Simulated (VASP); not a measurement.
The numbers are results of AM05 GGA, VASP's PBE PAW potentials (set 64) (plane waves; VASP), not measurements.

A VASP calculation is set up with these files.

File KPOINTS:
```
Automatic
0
Gamma
9 9 9
```

File POSCAR:
```
Ni3Al
7.0355280
  0.5000000267   0.0000000000   0.0000000000
  0.0000000000   0.5000000267   0.0000000000
  0.0000000000   0.0000000000   0.5000000267
Al Ni
1 3
Cart
  0.0000000000   0.0000000000   0.0000000000
  0.0000000000   0.2500000133   0.2500000133
  0.2500000133   0.0000000000   0.2500000133
  0.2500000133   0.2500000133   0.0000000000
```

INCAR:
```
SYSTEM = Ni3Al
PREC = Accurate; ENCUT = 520; LREAL = .FALSE.
LASPH = .TRUE.
EDIFF = 1E-7; NELM = 100; ALGO = Normal
LMAXMIX = 4
ISMEAR = 1; SIGMA = 0.1
GGA = AM
MAGMOM = -0.0 3*0.2
ISPIN = 2
ISIF = 2
LWAVE = .FALSE.; LCHARG = .FALSE.; LORBIT = 10
```

POTCAR, in this order: Al Ni (PBE.64 set). Program: vasp_std.

Output

OSZICAR:
```
       N       E                     dE             d eps       ncg     rms          rms(c)
DAV:   1     0.191092472676E+03    0.19109E+03   -0.14711E+04  2816   0.211E+03
DAV:   2    -0.173035285704E+02   -0.20840E+03   -0.20138E+03  2808   0.371E+02
DAV:   3    -0.280247115498E+02   -0.10721E+02   -0.97723E+01  3020   0.112E+02
DAV:   4    -0.282589714330E+02   -0.23426E+00   -0.23220E+00  3224   0.155E+01
DAV:   5    -0.282663803877E+02   -0.74090E-02   -0.74057E-02  3308   0.257E+00    0.209E+01
DAV:   6    -0.289259597441E+02   -0.65958E+00   -0.82353E+01  3140   0.149E+02    0.211E+01
DAV:   7    -0.235340054649E+02    0.53920E+01   -0.22470E+01  3092   0.786E+01    0.245E+00
DAV:   8    -0.235083259405E+02    0.25680E-01   -0.50327E-01  3036   0.620E+00    0.148E+00
DAV:   9    -0.234792501302E+02    0.29076E-01   -0.50645E-02  3640   0.322E+00    0.437E-01
DAV:  10    -0.234787005540E+02    0.54958E-03   -0.18260E-03  3164   0.506E-01    0.320E-01
DAV:  11    -0.234799796625E+02   -0.12791E-02   -0.17341E-03  3500   0.652E-01    0.416E-01
DAV:  12    -0.234798685426E+02    0.11112E-03   -0.96575E-05  3032   0.147E-01    0.415E-01
DAV:  13    -0.234779639103E+02    0.19046E-02   -0.17025E-03  3248   0.731E-01    0.314E-01
DAV:  14    -0.234775763237E+02    0.38759E-03   -0.17930E-02  3288   0.226E+00    0.378E-01
DAV:  15    -0.234773134048E+02    0.26292E-03   -0.11722E-03  3064   0.584E-01    0.310E-01
DAV:  16    -0.234767461005E+02    0.56730E-03   -0.15391E-03  3284   0.743E-01    0.558E-02
DAV:  17    -0.234767550017E+02   -0.89012E-05   -0.18938E-04  3236   0.173E-01    0.230E-02
DAV:  18    -0.234767569492E+02   -0.19475E-05   -0.25844E-05  3308   0.944E-02    0.172E-02
DAV:  19    -0.234767543137E+02    0.26355E-05   -0.10591E-05  3320   0.604E-02    0.634E-03
DAV:  20    -0.234767539222E+02    0.39149E-06   -0.16288E-06  3184   0.222E-02    0.315E-03
DAV:  21    -0.234767537394E+02    0.18278E-06   -0.51500E-07  2712   0.136E-02    0.164E-03
DAV:  22    -0.234767537300E+02    0.94324E-08   -0.59314E-08  1516   0.358E-03
   1 F= -.23476754E+02 E0= -.23476678E+02  d E =-.227820E-03  mag=     0.0004
```

OUTCAR:
```
------------------------ aborting loop because EDIFF is reached ----------------------------------------
  FORCE on cell =-STRESS in cart. coord.  units (eV):
  Direction    XX          YY          ZZ          XY          YZ          ZX
  --------------------------------------------------------------------------------------
  Total       -0.0977863     -0.0977863     -0.0977863      0.0000000     -0.0000000     -0.0000000
  in kB       -3.5990555     -3.5990555     -3.5990555      0.0000000     -0.0000000     -0.0000000
  external PRESSURE =      -3.5990555 kB  Pullay stress =       0.0000000 kB
  volume of cell :       43.53
      direct lattice vectors                 reciprocal lattice vectors
     3.517764188  0.000000000  0.000000000     0.284271471  0.000000000  0.000000000
     0.000000000  3.517764188  0.000000000     0.000000000  0.284271471  0.000000000
     0.000000000  0.000000000  3.517764188     0.000000000  0.000000000  0.284271471
 POSITION                                       TOTAL-FORCE (eV/Angst)
 -----------------------------------------------------------------------------------
      0.00000      0.00000      0.00000         0.000000      0.000000      0.000000
      0.00000      1.75888      1.75888         0.000000      0.000000      0.000000
      1.75888      0.00000      1.75888         0.000000      0.000000      0.000000
      1.75888      1.75888      0.00000         0.000000      0.000000      0.000000
 -----------------------------------------------------------------------------------
    total drift:                                0.000000      0.000000      0.000000
  FREE ENERGIE OF THE ION-ELECTRON SYSTEM (eV)
  ---------------------------------------------------
  free  energy   TOTEN  =       -23.4767537300 eV

  energy  without entropy=      -23.4765259099  energy(sigma->0) =      -23.47667779

 total charge

# of ion       s       p       d       tot
------------------------------------------
    1        0.409   0.407   0.000   0.815
    2        0.510   0.550   8.399   9.459
    3        0.510   0.550   8.399   9.459
    4        0.510   0.550   8.399   9.459
--------------------------------------------------
tot          1.938   2.057  25.197  29.193

 magnetization (x)

# of ion       s       p       d       tot
------------------------------------------
    1        0.000  -0.000   0.000  -0.000
    2       -0.000  -0.000   0.000   0.000
    3       -0.000  -0.000   0.000   0.000
    4       -0.000  -0.000   0.000   0.000
--------------------------------------------------
tot         -0.000  -0.000   0.001   0.001
```
(Selected blocks of OUTCAR.)

The compound is Ni3Al in the L1_2 structure. The cell was relaxed first, but a pressure of -3.6 kB remains in this run. The run started from 0.2 μB on each Ni and ended non-magnetic, whereas real Ni3Al is a weak itinerant ferromagnet at low temperature. The energy and pressure are those of the non-magnetic state; other starting moments and denser k-meshes weren't compared here.
